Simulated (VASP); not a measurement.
VASP runs on RbCl (space group Fm-3m) share one base input (PBE GGA, plane waves, VASP's PBE PAW potentials (set 64)) and change the settings named in each case.

### POSCAR
```
RbCl
1
    0.0000000000     3.2276420000     3.2276420000
    3.2276420000     0.0000000000     3.2276420000
    3.2276420000     3.2276420000     0.0000000000
Rb Cl
1 1
Direct
  0.0000000000   0.0000000000   0.0000000000
  0.5000000000   0.5000000000   0.5000000000
```

File KPOINTS:
```
Automatic mesh
0
Gamma
  9 9 9
```

**INCAR**
```
# general
SYSTEM  = RbCl
PREC    = Accurate
ENCUT   = 300   # plane-wave cut-off (eV)
LREAL   = .FALSE.   # projection in real space or not
LASPH   = .TRUE.

# electronic loop
EDIFF   = 1E-6
NELM    = 100
ALGO    = Normal   # blocked Davidson
LMAXMIX = 4

# smearing
ISMEAR  = -1   # Fermi-Dirac
SIGMA   = 0.01

# functional
GGA     = PE   # PBE

# ions
ISIF    = 2   # forces and stress, cell fixed

# output
LWAVE   = .FALSE.
LCHARG  = .FALSE.
```

POTCAR, in this order: Rb_sv Cl (PBE.64 set). Program: vasp_std.

```tsv
change	E(σ→0) (eV/atom)	pressure (GPa)
base run	-3.3137	1.92
GGA = PS	-3.4438	0.58
GGA_COMPAT = .FALSE., LNONCOLLINEAR = .TRUE., LSORBIT = .TRUE., MAGMOM = 0.0 0.0 0.0 0.0 0.0 0.0, program vasp_ncl	-3.3273	1.91
KPOINTS 5×5×5 Γ-centred mesh	-3.3137	1.92
```
 Energies of different potentials or functionals have different zeros.  At 300 eV the pressure can carry a Pulay error.

Left out are runs that ran out of time, are held back, or changed the cell or the kind of run, fixed moments of cells without a moment, rows past the twelfth, gaps on odd meshes, pressures of charged cells and columns that move by less than the noise.

The structure comes from a computed database's RbCl entry; how it stands against other phases isn't given here. The cell was not relaxed at this level, its lattice was scaled by up to 2.5 %.
